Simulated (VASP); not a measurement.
OSZICAR of a VASP run on Re:

OSZICAR:
```
       N       E                     dE             d eps       ncg     rms          rms(c)
DAV:   1    -0.144598526876E+03   -0.14460E+03   -0.21662E-01  4792   0.567E+00    0.104E+00
DAV:   2    -0.146224850109E+03   -0.16263E+01   -0.10866E+01  4800   0.402E+01    0.641E+00
DAV:   3    -0.144460252862E+03    0.17646E+01   -0.75497E+00  4768   0.354E+01    0.104E+00
DAV:   4    -0.144528002673E+03   -0.67750E-01   -0.69036E-01  4496   0.711E+00    0.385E-01
DAV:   5    -0.144541767172E+03   -0.13764E-01   -0.16863E-01  4768   0.164E+00    0.173E-01
DAV:   6    -0.144546631178E+03   -0.48640E-02   -0.48057E-02  4680   0.865E-01    0.786E-02
DAV:   7    -0.144548319185E+03   -0.16880E-02   -0.17586E-02  4784   0.379E-01    0.584E-02
DAV:   8    -0.144549031130E+03   -0.71194E-03   -0.72151E-03  4608   0.210E-01    0.376E-02
DAV:   9    -0.144549336206E+03   -0.30508E-03   -0.31586E-03  3880   0.940E-02    0.344E-02
DAV:  10    -0.144549446545E+03   -0.11034E-03   -0.14207E-03  3056   0.147E-01    0.279E-02
DAV:  11    -0.144549504637E+03   -0.58091E-04   -0.72462E-04  3640   0.134E-01    0.283E-02
DAV:  12    -0.144549538740E+03   -0.34103E-04   -0.32696E-04  4320   0.881E-02    0.213E-02
DAV:  13    -0.144549548710E+03   -0.99702E-05   -0.15504E-04  2480   0.749E-02    0.155E-02
DAV:  14    -0.144549556265E+03   -0.75550E-05   -0.76278E-05  2232   0.266E-02    0.803E-03
DAV:  15    -0.144549560477E+03   -0.42114E-05   -0.42542E-05  1968   0.318E-02    0.162E-02
DAV:  16    -0.144549563231E+03   -0.27544E-05   -0.23131E-05  1946   0.313E-02    0.103E-02
DAV:  17    -0.144549564770E+03   -0.15392E-05   -0.13947E-05  1836   0.264E-02    0.163E-02
DAV:  18    -0.144549565662E+03   -0.89228E-06   -0.75551E-06  1822   0.279E-02
   1 F= -.14454957E+03 E0= -.14454882E+03  d E =-.224636E-02
```

Which electronic solver shows in the log?

It is blocked Davidson (ALGO = Normal, or the opening steps of other solvers). The INCAR had ALGO = Normal.

Can the final energy be trusted as converged?

The run converged. It stopped with EDIFF = 1E-6, NELM = 100 (PBE GGA, plane waves, VASP's PBE PAW potentials (set 64)).

The cell is a thin slab with vacuum, built from Re (hcp): (100) face.
